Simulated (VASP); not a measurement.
# CePbSe3 (perovskite type (invented)) (Pm-3m) in VASP: single point with PBE

Aim: the single point of CePbSe3 (perovskite type (invented)) with PBE.

Everything below comes from runs of VASP 6.6.1. Logs are shortened: lines on timing, memory, paths and dates and some standing lists are left out, and cuts for length are marked.

## Step 1: The cell of the first run

The structure is cubic, space group Pm-3m (No. 221). The conventional cell has a = 5.512 Å, b = 5.512 Å, c = 5.512 Å, α = 90.00°, β = 90.00°, γ = 90.00°. Pb (site symmetry m-3m) has 12 Se at 3.90 Å and 8 Ce at 4.77 Å within 5.1 Å. Within 3.6 Å of Ce (site symmetry m-3m) lie 6 Se at 2.76 Å. Within 3.6 Å of Se (site symmetry 4/mmm) lie 2 Ce at 2.76 Å.

## Step 2: Single point, PBE

INCAR reads:

```
ALGO     = Normal         # electronic algorithm
EDIFF    = 1E-6           # SCF threshold, eV
ENCUT    = 520            # plane-wave cutoff, eV
GGA      = PE             # functional
ISIF     = 2              # what is computed and relaxed
ISMEAR   = 0              # smearing method
LASPH    = T              # aspherical terms in the spheres
LCHARG   = T              # write CHGCAR
LELF     = T              # ELF
LREAL    = F              # projectors in reciprocal space
LVHAR    = T            
LWAVE    = F              # write WAVECAR
NBANDS   = 30             # bands
NELM     = 80             # most SCF steps
PREC     = Accurate       # precision mode
SIGMA    = 0.01           # smearing width, eV
```

KPOINTS reads:

```
k-points
0
Gamma
  8 8 8
```

POSCAR reads:

```
CePbSe3
1.0
    5.5117664325      0.0000000000      0.0000000000
    0.0000000000      5.5117664325      0.0000000000
    0.0000000000      0.0000000000      5.5117664325
Pb Ce Se
1 1 3
Direct
    0.0000000000      0.0000000000      0.0000000000
    0.5000000000      0.5000000000      0.5000000000
    0.5000000000      0.5000000000      0.0000000000
    0.5000000000      0.0000000000      0.5000000000
    0.0000000000      0.5000000000      0.5000000000
```

Potentials or basis: VASP PAW PBE potentials, release 64 (Pb_d, Ce, Se).

Command:

```bash
> cat potpaw_PBE.64/Pb_d/POTCAR potpaw_PBE.64/Ce/POTCAR potpaw_PBE.64/Se/POTCAR > POTCAR
> mpirun -np 1 vasp_std > vasp.out
```

OUTCAR:

```text
EDIFF = 1E-6
   ENCUT = 520
   GGA = PE
   ISIF = 2
   ISMEAR = 0
   LASPH = T
   LREAL = F
   NELM = 80
   PREC = Accurate

 ion  position               nearest neighbor table
   1  0.000  0.000  0.000-
   2  0.500  0.500  0.500-   3 2.76   4 2.76   5 2.76   3 2.76   4 2.76   5 2.76
   3  0.500  0.500  0.000-   2 2.76   2 2.76
   4  0.500  0.000  0.500-   2 2.76   2 2.76
   5  0.000  0.500  0.500-   2 2.76   2 2.76

  LATTYP: Found a simple cubic cell.
 ALAT       =     5.5117664325

  Lattice vectors:

 A1 = (   5.5117664325,   0.0000000000,   0.0000000000)
 A2 = (   0.0000000000,   5.5117664325,   0.0000000000)
 A3 = (   0.0000000000,   0.0000000000,   5.5117664325)

Analysis of symmetry for initial positions (statically):
=====================================================================
 Subroutine PRICEL returns:
 Original cell was already a primitive cell.

 Routine SETGRP: Setting up the symmetry group for a
 simple cubic supercell.

 Subroutine GETGRP returns: Found 48 space group operations
 (whereof 48 operations were pure point group operations)
 out of a pool of 48 trial point group operations.

The static configuration has the point symmetry O_h .

Analysis of symmetry for dynamics (positions and initial velocities):
=====================================================================
 Subroutine PRICEL returns:
 Original cell was already a primitive cell.

 Routine SETGRP: Setting up the symmetry group for a
 simple cubic supercell.

 Subroutine GETGRP returns: Found 48 space group operations
 (whereof 48 operations were pure point group operations)
 out of a pool of 48 trial point group operations.

The dynamic configuration has the point symmetry O_h .

 Subroutine INISYM returns: Found 48 space group operations
 (whereof 48 operations are pure point group operations),
 and found     1 'primitive' translations

----------------------------------------------------------------------------------------

                                     Primitive cell

  volume of cell :     167.4451

  direct lattice vectors                    reciprocal lattice vectors
     5.511766432  0.000000000  0.000000000     0.181430039  0.000000000  0.000000000
     0.000000000  5.511766432  0.000000000     0.000000000  0.181430039  0.000000000
     0.000000000  0.000000000  5.511766432     0.000000000  0.000000000  0.181430039

  length of vectors
     5.511766432  5.511766432  5.511766432     0.181430039  0.181430039  0.181430039

  position of ions in fractional coordinates (direct lattice)
     0.000000000  0.000000000  0.000000000
     0.500000000  0.500000000  0.500000000
     0.500000000  0.500000000  0.000000000
     0.500000000  0.000000000  0.500000000
     0.000000000  0.500000000  0.500000000

  ion indices of the primitive-cell ions
   primitive index   ion index
                 1           1
                 2           2
                 3           3
                 4           4
                 5           5

----------------------------------------------------------------------------------------

 KPOINTS: k-points

Automatic generation of k-mesh.
 Grid dimensions read from file:
 generate k-points for:    8    8    8

 Generating k-lattice:

  Cartesian coordinates                     Fractional coordinates (reciprocal lattice)
     0.022678755  0.000000000  0.000000000     0.125000000  0.000000000  0.000000000
     0.000000000  0.022678755  0.000000000     0.000000000  0.125000000  0.000000000
     0.000000000  0.000000000  0.022678755     0.000000000  0.000000000  0.125000000

  Length of vectors
     0.022678755  0.022678755  0.022678755

  Shift w.r.t. Gamma in fractional coordinates (k-lattice)
     0.000000000  0.000000000  0.000000000

 Subroutine IBZKPT returns following result:
 ===========================================

 Found     35 irreducible k-points:

 Following reciprocal coordinates:
            Coordinates               Weight
  0.000000  0.000000  0.000000      1.000000
  0.125000  0.000000  0.000000      6.000000
  0.250000  0.000000  0.000000      6.000000
  0.375000  0.000000  0.000000      6.000000
  0.500000  0.000000  0.000000      3.000000
  0.125000  0.125000  0.000000     12.000000
[... 16 lines left out ...]
  0.375000  0.375000  0.125000     24.000000
  0.500000  0.375000  0.125000     24.000000
 [... further k-points ...]
   k-points           NKPTS =     35   k-points in BZ     NKDIM =     35   number of bands    NBANDS=     30
   number of dos      NEDOS =    301   number of ions     NIONS =      5
   total plane-waves  NPLWV =  74088
   dimension x,y,z NGX =    42 NGY =   42 NGZ =   42
   dimension x,y,z NGXF=    84 NGYF=   84 NGZF=   84
   ions per type =               1   1   3
   NGX,Y,Z   is equivalent  to a cutoff of  12.67, 12.67, 12.67 a.u.
   NGXF,Y,Z  is equivalent  to a cutoff of  25.34, 25.34, 25.34 a.u.
 SYSTEM =  unknown system
   PREC   = accura    normal or accurate (medium, high low for compatibility)
   ISTART =      0    job   : 0-new  1-cont  2-samecut
   ICHARG =      2    charge: 1-file 2-atom 10-const
   ISPIN  =      1    spin polarized calculation?
   LNONCOLLINEAR =      F non collinear calculations
   LSORBIT =      F    spin-orbit coupling
   LASPH  =      T    aspherical Exc in radial PAW
   ENCUT  =  520.0 eV  38.22 Ry    6.18 a.u.  10.25 10.25 10.25*2*pi/ulx,y,z
   NELM   =     80;   NELMIN=  2; NELMDL= -5     # of ELM steps
   EDIFF  = 0.1E-05   stopping-criterion for ELM
   LREAL  =      F    real-space projection
   EDIFFG = 0.1E-04   stopping-criterion for IOM
   NSW    =      0    number of steps for IOM
   IBRION =     -1    ionic relax: 0-MD 1-quasi-New 2-CG
   NFREE  =      0    steps in history (QN), initial steepest desc. (CG)
   ISIF   =      2    stress and relaxation
   ISYM   =      2    0-nonsym 1-usesym 2-fastsym
   POTIM  = 0.5000    time-step for ionic-motion
   TEBEG  =    0.0;   TEEND  =   0.0 temperature during run
   PSTRESS=    0.0 pullay stress
   NELECT =      44.0000    total number of electrons
   NUPDOWN=      -1.0000    fix difference up-down
   EMIN   =  10.00;   EMAX   =-10.00  energy-range for DOS
   EFERMI =   0.00;   METHOD = LEGACY
   ISMEAR =     0;   SIGMA  =   0.01  broadening in eV -4-tet -1-fermi 0-gaus
   EFERMI_NEDOS =   21; number of points for ismear=-14 and -15
   IALGO  =     38    algorithm
   IMIX   =      4    mixing-type and parameters
     AMIX     =   0.40;   BMIX     =  1.00
     AMIX_MAG =   1.60;   BMIX_MAG =  1.00
  volume/ion in A,a.u.               =      33.49       226.00
  Fermi-wavevector in a.u.,A,eV,Ry     =   1.048580  1.981529 14.959879  1.099520
  Thomas-Fermi vector in A             =   2.183507
   LORBIT       =      0    0 simple, 1 ext, 2 COOP (PROOUT), +10 PAW based schemes
   GGA     = PE    functional components
   LHFCALC =     F    Hartree Fock is set to
   AEXX    =    0.0000 exact exchange contribution
   IVDW    =     0    specifies the selected vdW correction
   LEPSILON=     F    determine dielectric tensor
   LRPA    =     F    only Hartree local field effects (RPA)
 non-spin polarized calculation
 Gauss-broadening in eV      SIGMA  =   0.01
  energy-cutoff  :      520.00
  volume of cell :      167.45
 maximum number of plane-waves:      4632
 NGX is ok and might be reduce to    42
   NGX = 21   NGY = 21   NGZ = 21

 number of electron      43.9999993 magnetization

 Free energy of the ion-electron system (eV)
  ---------------------------------------------------
  ext. energy  EPLUGINS =         0.00000000
  ---------------------------------------------------
  free energy    TOTEN  =       -23.97385771 eV

  energy without entropy =      -23.97385771  energy(sigma->0) =      -23.97385771

 E-fermi :   3.3308     XC(G=0):  -8.7169

 val. band max:        3.2005451255   @ k =   0.5000   0.5000   0.5000
 cond. band min:       3.4048801221   @ k =   0.5000   0.0000   0.0000
 fundamental gap:      0.2043349966
 Fermi energy:         3.3307728974

 k-point     1 :       0.0000    0.0000    0.0000
  band No.  band energies     occupation
      1     -30.9007      2.00000
      2     -15.1481      2.00000
      3     -15.1481      2.00000
      4     -15.1438      2.00000
      5     -15.1438      2.00000
      6     -15.1438      2.00000
[... 22 lines left out ...]
     29       4.6829      0.00000
     30       5.0599      0.00000

 k-point     2 :       0.1250    0.0000    0.0000
  band No.  band energies     occupation
      1     -30.9005      2.00000
      2     -15.1481      2.00000
      3     -15.1479      2.00000
      4     -15.1438      2.00000
      5     -15.1438      2.00000
      6     -15.1437      2.00000
[... 22 lines left out ...]
     29       4.6062      0.00000
     30       5.0244      0.00000

 k-point     3 :       0.2500    0.0000    0.0000
  band No.  band energies     occupation
      1     -30.9001      2.00000
      2     -15.1480      2.00000
      3     -15.1474      2.00000
      4     -15.1441      2.00000
      5     -15.1441      2.00000
      6     -15.1437      2.00000
[... 22 lines left out ...]
     29       4.5675      0.00000
     30       4.5676      0.00000

 k-point     4 :       0.3750    0.0000    0.0000
  band No.  band energies     occupation
      1     -30.8999      2.00000
      2     -15.1479      2.00000
      3     -15.1469      2.00000
      4     -15.1443      2.00000
      5     -15.1443      2.00000
      6     -15.1437      2.00000
[... 616 lines left out ...]
     29       4.2044      0.00000
     30       4.2786      0.00000

 k-point    23 :       0.3750    0.3750    0.1250
  band No.  band energies     occupation
      1     -30.8990      2.00000
      2     -15.1470      2.00000
      3     -15.1461      2.00000
      4     -15.1450      2.00000
      5     -15.1443      2.00000
      6     -15.1443      2.00000
[... 22 lines left out ...]
     29       4.1332      0.00000
     30       4.2520      0.00000

 k-point    24 :       0.5000    0.3750    0.1250
  band No.  band energies     occupation
      1     -30.8989      2.00000
      2     -15.1470      2.00000
      3     -15.1459      2.00000
      4     -15.1452      2.00000
      5     -15.1444      2.00000
      6     -15.1444      2.00000
[... 22 lines left out ...]
     29       4.1437      0.00000
     30       4.1774      0.00000

 [... further k-points ...]

------------------------ aborting loop because EDIFF is reached ----------------------------------------

  FORCE on cell =-STRESS in cart. coord.  units (eV):
  Direction    XX          YY          ZZ          XY          YZ          ZX
  --------------------------------------------------------------------------------------
  -------------------------------------------------------------------------------------
  Total       -0.0719278     -0.0719278     -0.0719278      0.0000000     -0.0000000      0.0000000
  in kB       -0.6882318     -0.6882318     -0.6882318      0.0000000     -0.0000000      0.0000000
  external PRESSURE =      -0.6882318 kB  Pullay stress =       0.0000000 kB

 VOLUME and BASIS-vectors are now :
 -----------------------------------------------------------------------------
  energy-cutoff  :      520.00
  volume of cell :      167.45
      direct lattice vectors                 reciprocal lattice vectors
     5.511766432  0.000000000  0.000000000     0.181430039  0.000000000  0.000000000
     0.000000000  5.511766432  0.000000000     0.000000000  0.181430039  0.000000000
     0.000000000  0.000000000  5.511766432     0.000000000  0.000000000  0.181430039

 POSITION                                       TOTAL-FORCE (eV/Angst)
 -----------------------------------------------------------------------------------
      0.00000      0.00000      0.00000         0.000000      0.000000      0.000000
      2.75588      2.75588      2.75588         0.000000      0.000000      0.000000
      2.75588      2.75588      0.00000         0.000000      0.000000      0.000000
      2.75588      0.00000      2.75588         0.000000      0.000000      0.000000
      0.00000      2.75588      2.75588         0.000000      0.000000      0.000000
 -----------------------------------------------------------------------------------
    total drift:                                0.000000     -0.000000     -0.000000

  FREE ENERGIE OF THE ION-ELECTRON SYSTEM (eV)
  ---------------------------------------------------
  free  energy   TOTEN  =       -23.9738577125 eV

  energy  without entropy=      -23.9738577125  energy(sigma->0) =      -23.97385771
```

It took 6.2 min on 1 thread of Intel Xeon Platinum 8259CL at 2.50GHz (Skylake/Cascade Lake), shared host; peak memory 0.39 GiB.

What came out:

```
Free energy            : -23.9739 eV
Pressure               : -0.1 GPa
Band gap on the k mesh : 0.20 eV (least direct gap 0.29 eV)
```

Levels at points of the mesh, in eV from the valence-band top:
| k point | band 20 | band 21 | band 22 | band 23 | band 24 | band 25 |
| --- | --- | --- | --- | --- | --- | --- |
| (0.00, 0.00, 0.00) | -0.84 | -0.84 | -0.84 | 0.67 | 1.01 | 1.01 |
| (0.50, 0.00, 0.00) | -1.47 | -0.84 | -0.84 | 0.20 | 0.67 | 0.74 |
| (0.50, 0.50, 0.00) | -1.93 | -1.00 | -0.01 | 0.28 | 0.63 | 0.63 |
| (0.50, 0.50, 0.50) | 0.00 | 0.00 | 0.00 | 0.66 | 0.66 | 0.66 |

Caveat: spin-orbit coupling is left out, which moves the levels of the heavy elements.
